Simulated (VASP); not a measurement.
All values below come from PBEsol GGA, VASP's PBE PAW potentials (set 64) (plane waves; VASP 6.6.1).

The input files of a VASP run:

### POSCAR
```
P
1
    1.6603021148    -5.1290283364     0.0000000000
    1.6603021148     5.1290283364     0.0000000000
    0.0000000000     0.0000000000     4.1861540960
P
4
Direct
  0.1055694583   0.8944305417   0.9273762003
  0.3944305417   0.6055694583   0.4273762003
  0.6055694583   0.3944305417   0.5726237997
  0.8944305417   0.1055694583   0.0726237997
```

### INCAR
```
ALGO=Normal
SIGMA=0.1   ! width (eV)
NFREE=2
PREC=Accurate
IBRION=6
NSW=1   ! doesn't limit the finite-difference steps of IBRION=6
ISMEAR=1   ! Methfessel-Paxton
NELM=100   ! most electronic steps
LCHARG=.FALSE.
GGA=PS
ENCUT=530
EDIFF=1E-7
LASPH=.TRUE.   ! aspherical one-centre terms
SYSTEM=P
LREAL=.FALSE.
LWAVE=.FALSE.
ISIF=3   ! with IBRION=6: strains the cell too, for elastic constants
POTIM=0.015   ! step
```

### KPOINTS
```
Automatic mesh
0
Gamma
9 9 7
0 0 0
```

POTCAR, in this order: P (PBE.64 set). Program: vasp_std.

The resulting files:

### OSZICAR
```
...
  10 F= -.23047103E+02 E0= -.23046948E+02  d E =-.466635E-03
       N       E                     dE             d eps       ncg     rms          rms(c)
DAV:   1    -0.230648720187E+02   -0.17769E-01   -0.76534E-01  5176   0.456E+00    0.825E-01
DAV:   2    -0.230522842574E+02    0.12588E-01   -0.46713E-02  5902   0.148E+00    0.336E-01
DAV:   3    -0.230474438658E+02    0.48404E-02   -0.11270E-02  5924   0.646E-01    0.161E-01
DAV:   4    -0.230471194418E+02    0.32442E-03   -0.23090E-03  6130   0.293E-01    0.590E-02
DAV:   5    -0.230471043281E+02    0.15114E-04   -0.11497E-04  5558   0.731E-02    0.222E-02
DAV:   6    -0.230471032192E+02    0.11089E-05   -0.10260E-05  6022   0.211E-02    0.869E-03
DAV:   7    -0.230471033886E+02   -0.16940E-06   -0.17719E-06  5650   0.905E-03    0.205E-03
DAV:   8    -0.230471034150E+02   -0.26454E-07   -0.23618E-07  4690   0.331E-03
  11 F= -.23047103E+02 E0= -.23046948E+02  d E =-.466632E-03
       N       E                     dE             d eps       ncg     rms          rms(c)
DAV:   1    -0.230564245779E+02   -0.93212E-02   -0.70589E-01  5134   0.522E+00    0.687E-01
DAV:   2    -0.230501853704E+02    0.62392E-02   -0.40161E-02  6118   0.144E+00    0.295E-01
DAV:   3    -0.230449030253E+02    0.52823E-02   -0.53875E-03  5848   0.513E-01    0.134E-01
DAV:   4    -0.230435671456E+02    0.13359E-02   -0.30465E-03  6058   0.345E-01    0.310E-02
DAV:   5    -0.230433144215E+02    0.25272E-03   -0.48926E-04  5794   0.148E-01    0.308E-02
DAV:   6    -0.230432496364E+02    0.64785E-04   -0.54433E-05  5902   0.500E-02    0.699E-03
DAV:   7    -0.230432272838E+02    0.22353E-04   -0.12472E-05  5758   0.247E-02    0.130E-03
DAV:   8    -0.230432256684E+02    0.16155E-05   -0.12834E-06  5976   0.716E-03    0.171E-03
DAV:   9    -0.230432243726E+02    0.12957E-05   -0.43684E-08  3392   0.159E-03    0.585E-04
DAV:  10    -0.230432232345E+02    0.11382E-05   -0.33190E-08  2918   0.117E-03    0.134E-04
DAV:  11    -0.230432231392E+02    0.95324E-07   -0.60019E-09  2696   0.641E-04
  12 F= -.23043223E+02 E0= -.23043087E+02  d E =-.408861E-03
       N       E                     dE             d eps       ncg     rms          rms(c)
DAV:   1    -0.230766557512E+02   -0.33433E-01   -0.10878E+00  5572   0.593E+00    0.120E+00
DAV:   2    -0.230552472281E+02    0.21409E-01   -0.72204E-02  5710   0.188E+00    0.494E-01
DAV:   3    -0.230438398677E+02    0.11407E-01   -0.18222E-02  5940   0.918E-01    0.195E-01
DAV:   4    -0.230432254121E+02    0.61446E-03   -0.51978E-03  5968   0.445E-01    0.518E-02
DAV:   5    -0.230432213092E+02    0.41030E-05   -0.24100E-04  5824   0.111E-01    0.347E-02
DAV:   6    -0.230432234552E+02   -0.21460E-05   -0.86631E-06  5880   0.212E-02    0.774E-03
DAV:   7    -0.230432232061E+02    0.24911E-06   -0.38126E-06  5590   0.140E-02    0.495E-03
DAV:   8    -0.230432230449E+02    0.16119E-06   -0.48583E-07  5572   0.543E-03    0.228E-03
DAV:   9    -0.230432230336E+02    0.11280E-07   -0.57785E-08  3164   0.166E-03
  13 F= -.23043223E+02 E0= -.23043087E+02  d E =-.408861E-03
       N       E                     dE             d eps       ncg     rms          rms(c)
DAV:   1    -0.230570673964E+02   -0.13844E-01   -0.43830E-01  9932   0.410E+00    0.639E-01
DAV:   2    -0.230518917867E+02    0.51756E-02   -0.27755E-02 10382   0.119E+00    0.254E-01
DAV:   3    -0.230489223785E+02    0.29694E-02   -0.54043E-03 10364   0.502E-01    0.857E-02
DAV:   4    -0.230488092223E+02    0.11316E-03   -0.13430E-03 10550   0.231E-01    0.428E-02
DAV:   5    -0.230488066091E+02    0.26131E-05   -0.41213E-05 10308   0.463E-02    0.231E-02
DAV:   6    -0.230488064255E+02    0.18368E-06   -0.33283E-06 10882   0.117E-02    0.361E-03
DAV:   7    -0.230488064427E+02   -0.17187E-07   -0.82209E-07  9814   0.600E-03
  14 F= -.23048806E+02 E0= -.23048667E+02  d E =-.418105E-03
       N       E                     dE             d eps       ncg     rms          rms(c)
DAV:   1    -0.230476267817E+02    0.11796E-02   -0.30213E-01  8474   0.329E+00    0.328E-01
DAV:   2    -0.230489185792E+02   -0.12918E-02   -0.14403E-02 11030   0.870E-01    0.867E-02
DAV:   3    -0.230488265342E+02    0.92045E-04   -0.25422E-04  9572   0.121E-01    0.484E-02
DAV:   4    -0.230488064485E+02    0.20086E-04   -0.12373E-04 10646   0.713E-02    0.107E-02
DAV:   5    -0.230488065494E+02   -0.10083E-06   -0.26322E-05  9878   0.355E-02    0.132E-02
DAV:   6    -0.230488064223E+02    0.12705E-06   -0.11439E-06 10364   0.837E-03    0.764E-03
DAV:   7    -0.230488064375E+02   -0.15161E-07   -0.15958E-07  7118   0.290E-03
  15 F= -.23048806E+02 E0= -.23048667E+02  d E =-.418090E-03
       N       E                     dE             d eps       ncg     rms          rms(c)
DAV:   1    -0.230482420498E+02    0.56437E-03   -0.22728E-01  4552   0.295E+00    0.231E-01
DAV:   2    -0.230492449365E+02   -0.10029E-02   -0.11396E-02  6376   0.763E-01    0.721E-02
DAV:   3    -0.230492056458E+02    0.39291E-04   -0.19630E-04  5418   0.105E-01    0.443E-02
DAV:   4    -0.230491821731E+02    0.23473E-04   -0.51281E-05  6154   0.468E-02    0.142E-02
DAV:   5    -0.230491781615E+02    0.40116E-05   -0.91931E-06  5632   0.201E-02    0.801E-03
DAV:   6    -0.230491770483E+02    0.11132E-05   -0.10666E-06  6238   0.655E-03    0.307E-03
DAV:   7    -0.230491765515E+02    0.49672E-06   -0.11044E-07  3290   0.233E-03    0.121E-03
DAV:   8    -0.230491762756E+02    0.27590E-06   -0.62120E-08  3086   0.165E-03    0.308E-04
DAV:   9    -0.230491762308E+02    0.44884E-07   -0.11460E-08  2666   0.851E-04
  16 F= -.23049176E+02 E0= -.23049029E+02  d E =-.441165E-03
       N       E                     dE             d eps       ncg     rms          rms(c)
DAV:   1    -0.230473916140E+02    0.17847E-02   -0.38648E-01  4480   0.372E+00    0.368E-01
DAV:   2    -0.230489335976E+02   -0.15420E-02   -0.19009E-02  6286   0.964E-01    0.916E-02
DAV:   3    -0.230488615833E+02    0.72014E-04   -0.41209E-04  5530   0.148E-01    0.578E-02
DAV:   4    -0.230488441241E+02    0.17459E-04   -0.85113E-05  6088   0.589E-02    0.274E-02
DAV:   5    -0.230488436135E+02    0.51060E-06   -0.88259E-06  5722   0.198E-02    0.102E-02
DAV:   6    -0.230488435310E+02    0.82536E-07   -0.68791E-07  6018   0.559E-03
  17 F= -.23048844E+02 E0= -.23048710E+02  d E =-.399740E-03
       N       E                     dE             d eps       ncg     rms          rms(c)
DAV:   1    -0.230474935534E+02    0.13501E-02   -0.23030E-01  4582   0.297E+00    0.282E-01
DAV:   2    -0.230486020363E+02   -0.11085E-02   -0.12045E-02  6310   0.784E-01    0.625E-02
DAV:   3    -0.230485561235E+02    0.45913E-04   -0.23168E-04  5518   0.116E-01    0.353E-02
DAV:   4    -0.230485472811E+02    0.88424E-05   -0.58807E-05  6100   0.485E-02    0.188E-02
DAV:   5    -0.230485470592E+02    0.22192E-06   -0.46423E-06  5632   0.149E-02    0.109E-02
DAV:   6    -0.230485469970E+02    0.62179E-07   -0.42660E-07  5836   0.444E-03
  18 F= -.23048547E+02 E0= -.23048431E+02  d E =-.348702E-03
       N       E                     dE             d eps       ncg     rms          rms(c)
DAV:   1    -0.230470495009E+02    0.14976E-02   -0.36667E-01  4606   0.370E+00    0.379E-01
DAV:   2    -0.230487091339E+02   -0.16596E-02   -0.19379E-02  6232   0.962E-01    0.846E-02
DAV:   3    -0.230486441510E+02    0.64983E-04   -0.34179E-04  5540   0.142E-01    0.493E-02
DAV:   4    -0.230486302740E+02    0.13877E-04   -0.86833E-05  6040   0.595E-02    0.250E-02
DAV:   5    -0.230486305953E+02   -0.32129E-06   -0.77336E-06  5698   0.196E-02    0.154E-02
DAV:   6    -0.230486304687E+02    0.12660E-06   -0.93821E-07  5860   0.642E-03    0.436E-03
DAV:   7    -0.230486303647E+02    0.10395E-06   -0.20563E-07  3482   0.296E-03    0.108E-03
DAV:   8    -0.230486303489E+02    0.15846E-07   -0.53812E-08  2966   0.173E-03
  19 F= -.23048630E+02 E0= -.23048470E+02  d E =-.481810E-03
```

**OUTCAR**
```
------------------------ aborting loop because EDIFF is reached ----------------------------------------
  FORCE on cell =-STRESS in cart. coord.  units (eV):
  Direction    XX          YY          ZZ          XY          YZ          ZX
  --------------------------------------------------------------------------------------
  Total        0.0144640     -0.0306519      0.2546705      0.0000000     -0.0790555      0.0000000
  in kB        0.3250367     -0.6888124      5.7229733      0.0000000     -1.7765409      0.0000000
  external PRESSURE =       1.7863992 kB  Pullay stress =       0.0000000 kB
  volume of cell :       71.30
      direct lattice vectors                 reciprocal lattice vectors
     1.660302115 -5.129028336  0.000000000     0.301150011 -0.097484351  0.000000000
     1.660302115  5.129028336  0.000000000     0.301150011  0.097484351  0.000000000
     0.000000000  0.000000000  4.186154096     0.000000000  0.000000000  0.238882749
 POSITION                                       TOTAL-FORCE (eV/Angst)
 -----------------------------------------------------------------------------------
      1.66030      4.04609      3.86714         0.000000      0.020111      0.188401
      1.66030      1.08294      1.78906         0.000000     -0.024861     -0.031856
      1.66030     -1.08294      2.39709         0.000000      0.025079     -0.148401
      1.66030     -4.04609      0.30401         0.000000     -0.020329     -0.008144
 -----------------------------------------------------------------------------------
    total drift:                               -0.000000     -0.000027      0.000173
  FREE ENERGIE OF THE ION-ELECTRON SYSTEM (eV)
  ---------------------------------------------------
  free  energy   TOTEN  =       -23.0486303489 eV

  energy  without entropy=      -23.0481485384  energy(sigma->0) =      -23.04846975

   1 f  =   13.675526 THz    85.925866 2PiTHz  456.166457 cm-1    56.557407 meV
             X         Y         Z           dx          dy          dz
      1.660302  4.046091  3.882140    -0.000000   -0.000007    0.500000
      1.660302  1.082937  1.789063    -0.000000   -0.000007   -0.500000
      1.660302 -1.082937  2.397091     0.000000   -0.000007   -0.500000
      1.660302 -4.046091  0.304014     0.000000   -0.000007    0.500000

   2 f  =   13.364365 THz    83.970782 2PiTHz  445.787235 cm-1    55.270548 meV
             X         Y         Z           dx          dy          dz
      1.660302  4.046091  3.882140    -0.000000    0.195404    0.460236
      1.660302  1.082937  1.789063    -0.000000   -0.195404    0.460236
      1.660302 -1.082937  2.397091     0.000000    0.195404   -0.460236
      1.660302 -4.046091  0.304014     0.000000   -0.195404   -0.460236

   3 f  =   12.500318 THz    78.541812 2PiTHz  416.965716 cm-1    51.697137 meV
             X         Y         Z           dx          dy          dz
      1.660302  4.046091  3.882140    -0.500000    0.000000   -0.000000
      1.660302  1.082937  1.789063    -0.500000    0.000000   -0.000000
      1.660302 -1.082937  2.397091     0.500000   -0.000000    0.000000
      1.660302 -4.046091  0.304014     0.500000   -0.000000    0.000000

   4 f  =   12.347761 THz    77.583272 2PiTHz  411.876982 cm-1    51.066214 meV
             X         Y         Z           dx          dy          dz
      1.660302  4.046091  3.882140     0.500000   -0.000000   -0.000000
      1.660302  1.082937  1.789063    -0.500000   -0.000000   -0.000000
      1.660302 -1.082937  2.397091    -0.500000    0.000000    0.000000
      1.660302 -4.046091  0.304014     0.500000    0.000000    0.000000

   5 f  =   12.030403 THz    75.589249 2PiTHz  401.291037 cm-1    49.753725 meV
             X         Y         Z           dx          dy          dz
      1.660302  4.046091  3.882140    -0.000000   -0.499444    0.023576
      1.660302  1.082937  1.789063     0.000000   -0.499444   -0.023576
      1.660302 -1.082937  2.397091     0.000000    0.499444    0.023576
      1.660302 -4.046091  0.304014    -0.000000    0.499444   -0.023576

   6 f  =   10.812371 THz    67.936128 2PiTHz  360.661862 cm-1    44.716352 meV
             X         Y         Z           dx          dy          dz
      1.660302  4.046091  3.882140    -0.000000    0.460236   -0.195404
      1.660302  1.082937  1.789063     0.000000   -0.460236   -0.195404
      1.660302 -1.082937  2.397091     0.000000    0.460236    0.195404
      1.660302 -4.046091  0.304014    -0.000000   -0.460236    0.195404

   7 f  =    6.462196 THz    40.603174 2PiTHz  215.555652 cm-1    26.725483 meV
             X         Y         Z           dx          dy          dz
      1.660302  4.046091  3.882140    -0.000000   -0.023576   -0.499444
      1.660302  1.082937  1.789063     0.000000   -0.023576    0.499444
      1.660302 -1.082937  2.397091    -0.000000    0.023576   -0.499444
      1.660302 -4.046091  0.304014     0.000000    0.023576    0.499444

   8 f  =    5.297218 THz    33.283403 2PiTHz  176.696176 cm-1    21.907524 meV
             X         Y         Z           dx          dy          dz
      1.660302  4.046091  3.882140    -0.500000    0.000000   -0.000000
      1.660302  1.082937  1.789063     0.500000    0.000000   -0.000000
      1.660302 -1.082937  2.397091    -0.500000    0.000000   -0.000000
      1.660302 -4.046091  0.304014     0.500000    0.000000   -0.000000

   9 f  =    3.036429 THz    19.078444 2PiTHz  101.284360 cm-1    12.557655 meV
             X         Y         Z           dx          dy          dz
      1.660302  4.046091  3.882140    -0.000000    0.499999    0.000806
      1.660302  1.082937  1.789063    -0.000000   -0.499999    0.000806
      1.660302 -1.082937  2.397091    -0.000000   -0.499999    0.000806
      1.660302 -4.046091  0.304014    -0.000000    0.499999    0.000806

  10 f  =    0.000000 THz     0.000001 2PiTHz    0.000005 cm-1     0.000001 meV
             X         Y         Z           dx          dy          dz
      1.660302  4.046091  3.882140     0.500000   -0.000000   -0.000000
      1.660302  1.082937  1.789063     0.500000   -0.000000   -0.000000
      1.660302 -1.082937  2.397091     0.500000   -0.000000   -0.000000
      1.660302 -4.046091  0.304014     0.500000   -0.000000   -0.000000

  11 f/i=    0.000187 THz     0.001174 2PiTHz    0.006233 cm-1     0.000773 meV
             X         Y         Z           dx          dy          dz
      1.660302  4.046091  3.882140    -0.000000   -0.500000   -0.000007
      1.660302  1.082937  1.789063    -0.000000   -0.500000    0.000007
      1.660302 -1.082937  2.397091    -0.000000   -0.500000    0.000007
      1.660302 -4.046091  0.304014    -0.000000   -0.500000   -0.000007

  12 f/i=    0.004895 THz     0.030755 2PiTHz    0.163272 cm-1     0.020243 meV
             X         Y         Z           dx          dy          dz
      1.660302  4.046091  3.882140    -0.000000    0.000806   -0.499999
      1.660302  1.082937  1.789063    -0.000000   -0.000806   -0.499999
      1.660302 -1.082937  2.397091    -0.000000   -0.000806   -0.499999
      1.660302 -4.046091  0.304014    -0.000000    0.000806   -0.499999

...
```
(Selected blocks of OUTCAR. The stress, forces and energy are those of the last finite-difference step, with the first atom displaced by 0.015 Å along z, not of the relaxed crystal.)

Without a dispersion term in the relaxation, distances and binding between the weakly bound layers, chains or molecules are unreliable, and so is what depends on them.

The compound is P in the black structure. It was relaxed first, which changed the volume by -6 %.
